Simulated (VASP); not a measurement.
Here is the system:

```yaml
crystal:
  lattice:
    - [4.87070, 0.00000, 0.00000]
    - [-2.43535, 4.21815, 0.00000]
    - [0.00000, 0.00000, 7.65202]
  atoms:
    - { symbol: Ca, position: [0.00000, 0.00000, 0.75000] }
    - { symbol: Ca, position: [0.00000, 0.00000, 0.25000] }
    - { symbol: In, position: [0.33333, 0.66667, 0.95161] }
    - { symbol: In, position: [0.66667, 0.33333, 0.04839] }
    - { symbol: In, position: [0.66667, 0.33333, 0.45161] }
    - { symbol: In, position: [0.33333, 0.66667, 0.54839] }
```

The numbers are results of PBEsol GGA, VASP's PBE PAW potentials (set 64) (plane waves; VASP 6.6.1), not measurements. Run with 400 eV cut-off, 8×8×5 Γ-centred mesh, tetrahedra with Blöchl corrections, potentials Ca_sv In_d.

Unless said otherwise, spin-orbit coupling is left out, though it shifts the bands of the heavy elements here.

Tabulate the total density of states (states/eV per cell) against energy (eV; zero at the valence-band maximum or, without a gap, the Fermi level).

(E (eV), DOS (states/eV)): (-9.96, 0.00); (-9.76, 0.00); (-9.67, 0.00); (-9.47, 0.00); (-9.28, 0.00); (-9.08, 0.00); (-8.98, 0.00); (-8.79, 0.21); (-8.60, 0.49); (-8.40, 0.82); (-8.30, 0.83); (-8.11, 0.88); (-7.91, 1.05); (-7.72, 1.25); (-7.62, 1.36); (-7.43, 1.57); (-7.23, 2.15); (-7.04, 2.29); (-6.94, 2.35); (-6.75, 1.88); (-6.55, 1.95); (-6.36, 1.80); (-6.26, 2.32); (-6.06, 0.83); (-5.87, 0.06); (-5.67, 1.20); (-5.58, 1.63); (-5.38, 2.09); (-5.19, 1.17); (-4.99, 1.54); (-4.90, 1.63); (-4.70, 1.87); (-4.51, 1.74); (-4.31, 1.59); (-4.21, 1.43); (-4.02, 1.08); (-3.83, 0.92); (-3.63, 0.89); (-3.53, 1.03); (-3.34, 1.14); (-3.14, 1.49); (-2.95, 1.92); (-2.85, 2.03); (-2.66, 2.00); (-2.46, 2.10); (-2.27, 3.44); (-2.17, 3.74); (-1.98, 3.08); (-1.78, 3.54); (-1.58, 4.26); (-1.49, 5.22); (-1.29, 3.81); (-1.10, 2.91); (-0.90, 5.08); (-0.81, 3.08); (-0.61, 1.33); (-0.42, 0.94); (-0.22, 0.72); (-0.12, 0.78); (0.07, 0.76); (0.27, 1.17); (0.46, 1.55); (0.56, 1.88); (0.75, 5.16); (0.95, 4.59); (1.14, 3.99); (1.24, 3.22); (1.43, 4.27); (1.63, 4.58); (1.82, 5.22); (1.92, 5.75); (2.12, 5.73); (2.31, 6.54); (2.50, 6.29); (2.60, 6.85); (2.80, 4.18); (2.99, 7.17); (3.19, 0.10); (3.28, 0.01); (3.48, 0.00)
The run held only 43 bands, 7 more than the electrons fill, so the fall to zero above 3 eV is where the computed bands end, not a gap, and the DOS can be too low somewhat below that too.
Within 2 eV below the Fermi level the largest weight inside VASP's projection spheres is In p, then Ca d.

The structure comes from a computed database's CaIn2 entry (P6_3/mmc); how it stands against other phases isn't given here. It was relaxed first.
